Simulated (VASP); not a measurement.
Calculation: optB88-vdW, VASP's PBE PAW potentials (set 64) (plane waves; VASP).

VASP ran on this input.

KPOINTS:
```
Automatic mesh
0
Gamma
12 12 1
0 0 0
```

INCAR:
```
AGGAC = 0.0
ALGO = Normal
EDIFF = 1E-5
EDIFFG = -0.03
ENCUT = 400
GGA = BO
IBRION = 2
ISIF = 4
ISMEAR = 0
LASPH = T
LCHARG = F
LMAXMIX = 4
LREAL = F
LUSE_VDW = T
LWAVE = T
NELM = 100
NELMIN = 4
NSW = 50
PARAM1 = 0.1833333333
PARAM2 = 0.22
PREC = Normal
SIGMA = 0.05
SYSTEM = SnS2 monolayer
```

File POSCAR:
```
SnS2 monolayer
1
    3.7112698906     0.0000000000     0.0000000000
   -1.8556349453     3.2140542958     0.0000000000
    0.0000000000     0.0000000000    19.0471086798
S Sn
2 1
Direct
  0.6666670000   0.3333330000   0.4221640000
  0.3333330000   0.6666670000   0.5778360000
  0.0000000000   0.0000000000   0.5000000000
```

POTCAR, in this order: S Sn_d (PBE.64 set). Program: vasp_std.

Output of the run:

### OSZICAR
```
       N       E                     dE             d eps       ncg     rms          rms(c)
DAV:   1     0.178075107254E+03    0.17808E+03   -0.10317E+04   750   0.106E+03
DAV:   2     0.126108401230E+02   -0.16546E+03   -0.16277E+03   874   0.249E+02
DAV:   3    -0.667845117984E+01   -0.19289E+02   -0.19176E+02   778   0.101E+02
DAV:   4    -0.719751159363E+01   -0.51906E+00   -0.51884E+00   940   0.193E+01
DAV:   5    -0.721052389418E+01   -0.13012E-01   -0.13012E-01   979   0.295E+00    0.749E+00
DAV:   6    -0.666404431172E+01    0.54648E+00   -0.15802E+00   970   0.123E+01    0.566E+00
DAV:   7    -0.665555407101E+01    0.84902E-02   -0.38579E-01   885   0.382E+00    0.142E+00
DAV:   8    -0.665255746265E+01    0.29966E-02   -0.42040E-02   819   0.212E+00    0.673E-01
DAV:   9    -0.665330995069E+01   -0.75249E-03   -0.31369E-03   866   0.467E-01    0.121E-01
DAV:  10    -0.665330578599E+01    0.41647E-05   -0.43692E-04   892   0.223E-01    0.920E-02
DAV:  11    -0.665335919896E+01   -0.53413E-04   -0.88747E-05   696   0.729E-02    0.219E-02
DAV:  12    -0.665332751847E+01    0.31680E-04   -0.67116E-06   596   0.285E-02    0.128E-02
DAV:  13    -0.665324465126E+01    0.82867E-04   -0.41385E-05   592   0.494E-02    0.374E-03
DAV:  14    -0.665323016510E+01    0.14486E-04   -0.27436E-05   514   0.409E-02    0.261E-03
DAV:  15    -0.665318111888E+01    0.49046E-04   -0.46861E-06   571   0.232E-02    0.200E-03
DAV:  16    -0.665302462984E+01    0.15649E-03   -0.27659E-05   810   0.366E-02    0.370E-03
DAV:  17    -0.665298377341E+01    0.40856E-04   -0.31596E-05   779   0.394E-02    0.203E-03
DAV:  18    -0.665294814407E+01    0.35629E-04   -0.23361E-05   708   0.350E-02    0.115E-03
DAV:  19    -0.665288112122E+01    0.67023E-04   -0.27414E-05   704   0.386E-02    0.120E-03
DAV:  20    -0.665285856855E+01    0.22553E-04   -0.25839E-05   532   0.391E-02    0.518E-04
DAV:  21    -0.665282869252E+01    0.29876E-04   -0.16948E-05   551   0.372E-02    0.347E-04
DAV:  22    -0.665281008983E+01    0.18603E-04   -0.28811E-05   536   0.385E-02    0.464E-04
DAV:  23    -0.665281419230E+01   -0.41025E-05   -0.44035E-05   494   0.460E-02
   1 F= -.66528142E+01 E0= -.66528142E+01  d E =-.665281E+01
       N       E                     dE             d eps       ncg     rms          rms(c)
DAV:   1    -0.665508532486E+01   -0.22752E-02   -0.64970E-02   648   0.187E+00    0.238E-01
DAV:   2    -0.665356008984E+01    0.15252E-02   -0.37277E-03   905   0.747E-01    0.130E-01
DAV:   3    -0.665310348297E+01    0.45661E-03   -0.82470E-04   808   0.268E-01    0.707E-02
DAV:   4    -0.665304041651E+01    0.63066E-04   -0.25846E-04   851   0.184E-01    0.149E-02
DAV:   5    -0.665310040926E+01   -0.59993E-04   -0.55144E-05   848   0.650E-02    0.877E-03
DAV:   6    -0.665317396402E+01   -0.73555E-04   -0.78185E-06   646   0.301E-02    0.262E-03
DAV:   7    -0.665324154193E+01   -0.67578E-04   -0.43949E-06   748   0.185E-02    0.356E-03
DAV:   8    -0.665333264260E+01   -0.91101E-04   -0.90695E-06   554   0.220E-02    0.155E-03
DAV:   9    -0.665335927865E+01   -0.26636E-04   -0.37964E-04   871   0.105E-01    0.732E-04
DAV:  10    -0.665340836332E+01   -0.49085E-04   -0.77701E-04   679   0.183E-01    0.960E-04
DAV:  11    -0.665350837067E+01   -0.10001E-03   -0.15506E-05   673   0.342E-02    0.692E-04
DAV:  12    -0.665351074358E+01   -0.23729E-05   -0.11367E-05   497   0.312E-02
   2 F= -.66535107E+01 E0= -.66535107E+01  d E =-.696551E-03
```

File OUTCAR:
```
------------------------ aborting loop because EDIFF is reached ----------------------------------------
  FORCE on cell =-STRESS in cart. coord.  units (eV):
  Direction    XX          YY          ZZ          XY          YZ          ZX
  --------------------------------------------------------------------------------------
  Total       -0.2228192     -0.2228193     -0.0978794      0.0000000      0.0000000     -0.0000000
  in kB       -1.5712976     -1.5712979     -0.6902353      0.0000000      0.0000000     -0.0000000
  external PRESSURE =      -1.2776103 kB  Pullay stress =       0.0000000 kB
  volume of cell :      227.20
      direct lattice vectors                 reciprocal lattice vectors
     3.706005010 -0.000000000  0.000000000     0.269832339  0.155787760  0.000000000
    -1.853002505  3.209494773 -0.000000000     0.000000000  0.311575519  0.000000000
    -0.000000000 -0.000000000 19.101265115    -0.000000000  0.000000000  0.052352553
  FREE ENERGIE OF THE ION-ELECTRON SYSTEM (eV)
  ---------------------------------------------------
  free  energy   TOTEN  =        -6.6535107436 eV

  energy  without entropy=       -6.6535107436  energy(sigma->0) =       -6.65351074

 reached required accuracy - stopping structural energy minimisation
```
(Selected blocks of OUTCAR.)

CONTCAR:
```
SnS2 monolayer
   1.00000000000000
     3.7060050101166779   -0.0000000000000000    0.0000000000000000
    -1.8530025050583390    3.2094947725291414   -0.0000000000000000
    -0.0000000000000000   -0.0000000000000000   19.1012651153492463
  S               Sn
     2     1
Direct
     0.6666669999999968    0.3333330000000032    0.4221483231661459
     0.3333330000000032    0.6666669999999968    0.5778516768338541
     0.0000000000000000    0.0000000000000000    0.5000000000000000
```

The cell is a sheet with vacuum, built from SnS2 (1T layered).
